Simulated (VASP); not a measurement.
Computed with LDA (Ceperley-Alder, Perdew-Zunger), VASP's LDA PAW potentials (set 64) (plane waves; VASP 6.6.1).

Input for VASP

KPOINTS:
```
Automatic mesh
0
Gamma
 9 9 9
0 0 0
```

**INCAR**
```
! general
SYSTEM  = Ni3Al
PREC    = Accurate
ENCUT   = 500
LREAL   = .FALSE.
LASPH   = .TRUE.

! electronic loop
EDIFF   = 1E-6
NELM    = 100
ALGO    = Normal
LMAXMIX = 4

! smearing
ISMEAR  = 1
SIGMA   = 0.1

! spin
ISPIN   = 2
MAGMOM  = -0.0 3*0.2

! ions
IBRION  = 2
NSW     = 40
ISIF    = 3
EDIFFG  = -0.02
PSTRESS = 50

! output
LWAVE   = .FALSE.
LCHARG  = .FALSE.
LORBIT  = 10
```

**POSCAR**
```
Ni3Al
1
    3.4556080149     0.0000000000    -0.0000000000
    0.0000000000     3.4556080149    -0.0000000000
    0.0000000000     0.0000000000     3.4556080149
Al Ni
1 3
Direct
  0.0000000000   0.0000000000   0.0000000000
  0.0000000000   0.5000000000   0.5000000000
  0.5000000000   0.0000000000   0.5000000000
  0.5000000000   0.5000000000   0.0000000000
```

POTCAR, in this order: Al Ni (LDA.64 set). Program: vasp_std.

The resulting files:

OSZICAR:
```
       N       E                     dE             d eps       ncg     rms          rms(c)
DAV:   1     0.191213243532E+03    0.19121E+03   -0.14413E+04  2832   0.211E+03
DAV:   2    -0.193389437161E+02   -0.21055E+03   -0.20337E+03  2812   0.373E+02
DAV:   3    -0.300715106539E+02   -0.10733E+02   -0.98608E+01  2960   0.114E+02
DAV:   4    -0.303112297348E+02   -0.23972E+00   -0.23741E+00  3256   0.158E+01
DAV:   5    -0.303181572585E+02   -0.69275E-02   -0.69251E-02  3396   0.250E+00    0.210E+01
DAV:   6    -0.305019321002E+02   -0.18377E+00   -0.72339E+01  3124   0.144E+02    0.193E+01
DAV:   7    -0.258968058536E+02    0.46051E+01   -0.20158E+01  3088   0.765E+01    0.292E+00
DAV:   8    -0.258453700121E+02    0.51436E-01   -0.44327E-01  3084   0.603E+00    0.152E+00
DAV:   9    -0.258154413317E+02    0.29929E-01   -0.44048E-02  3708   0.304E+00    0.304E-01
DAV:  10    -0.258140513573E+02    0.13900E-02   -0.16788E-03  3156   0.422E-01    0.153E-01
DAV:  11    -0.258137612120E+02    0.29015E-03   -0.19029E-04  3564   0.138E-01    0.872E-02
DAV:  12    -0.258137567286E+02    0.44834E-05   -0.24746E-05  3180   0.605E-02    0.361E-02
DAV:  13    -0.258137599958E+02   -0.32672E-05   -0.36303E-06  2692   0.268E-02    0.218E-02
DAV:  14    -0.258137612836E+02   -0.12878E-05   -0.19351E-06  1940   0.179E-02    0.194E-02
DAV:  15    -0.258137640453E+02   -0.27617E-05   -0.34796E-06  2328   0.248E-02    0.202E-02
DAV:  16    -0.258137591874E+02    0.48580E-05   -0.69270E-06  2832   0.496E-02    0.194E-02
DAV:  17    -0.258137587129E+02    0.47444E-06   -0.42153E-07  1536   0.837E-03
   1 F= -.24526005E+02 E0= -.24525927E+02  d E =-.245260E+02  mag=     0.0586
```

OUTCAR:
```
------------------------ aborting loop because EDIFF is reached ----------------------------------------
  FORCE on cell =-STRESS in cart. coord.  units (eV):
  Direction    XX          YY          ZZ          XY          YZ          ZX
  --------------------------------------------------------------------------------------
  Total        1.3272304      1.3272304      1.3272304     -0.0000000      0.0000000     -0.0000000
  in kB       51.5327696     51.5327696     51.5327696     -0.0000000      0.0000000     -0.0000000
  external PRESSURE =       1.5327696 kB  Pullay stress =      50.0000000 kB
  volume of cell :       41.26
      direct lattice vectors                 reciprocal lattice vectors
     3.455608015  0.000000000  0.000000000     0.289384674  0.000000000  0.000000000
     0.000000000  3.455608015  0.000000000     0.000000000  0.289384674  0.000000000
     0.000000000  0.000000000  3.455608015     0.000000000  0.000000000  0.289384674
 POSITION                                       TOTAL-FORCE (eV/Angst)
 -----------------------------------------------------------------------------------
      0.00000      0.00000      0.00000         0.000000      0.000000      0.000000
      0.00000      1.72780      1.72780         0.000000      0.000000      0.000000
      1.72780      0.00000      1.72780         0.000000      0.000000      0.000000
      1.72780      1.72780      0.00000         0.000000      0.000000      0.000000
 -----------------------------------------------------------------------------------
    total drift:                                0.000000      0.000000      0.000000
  FREE ENERGIE OF THE ION-ELECTRON SYSTEM (eV)
  ---------------------------------------------------
  free  energy   TOTEN  =       -25.8137587129 eV

  energy  without entropy=      -25.8135238310  energy(sigma->0) =      -25.81368042
  enthalpy is  TOTEN    =       -24.5260049137 eV   P V=        1.2877537992

 total charge

# of ion       s       p       d       tot
------------------------------------------
    1        0.422   0.434   0.000   0.857
    2        0.537   0.599   8.446   9.581
    3        0.537   0.599   8.446   9.581
    4        0.537   0.599   8.446   9.581
--------------------------------------------------
tot          2.033   2.230  25.338  29.601

 magnetization (x)

# of ion       s       p       d       tot
------------------------------------------
    1       -0.000  -0.001   0.000  -0.001
    2       -0.000  -0.001   0.024   0.023
    3       -0.000  -0.001   0.024   0.023
    4       -0.000  -0.001   0.024   0.023
--------------------------------------------------
tot         -0.001  -0.003   0.073   0.069

 reached required accuracy - stopping structural energy minimisation
```
(Selected blocks of OUTCAR.)

The compound is Ni3Al in the L1_2 structure. It was relaxed first under an external pressure of 5 GPa.
